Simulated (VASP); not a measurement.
```
MgTe
1.0
    4.23220     0.00000     0.00000
   -2.11610     3.66519     0.00000
    0.00000     0.00000     6.87390
Mg Te
2 2
Direct
  0.00000   0.00000   0.50000
  0.00000   0.00000   0.00000
  0.33333   0.66667   0.25000
  0.66667   0.33333   0.75000
```

The numbers are results of PBE GGA with spin-orbit coupling, VASP's PBE PAW potentials (set 64) (plane waves; VASP 6.6.1), not measurements. Numerical set-up: 400 eV cut-off, 4×4×4 Γ-centred mesh, Gaussian smearing of 0.050 eV, potentials Mg Te.

Question: What does the run give for the energy per atom (σ→0)?

Answer: 
```
Property                       Result
---------------------  --------------
energy per atom (σ→0)  -3.179 eV/atom
```

The structure comes from a computed database's MgTe entry (P6_3/mmc); how it stands against other phases isn't given here. It was relaxed first. The k-mesh is coarse (spacing up to 0.43 per Å, 2π included), so the numbers may not be converged in it.
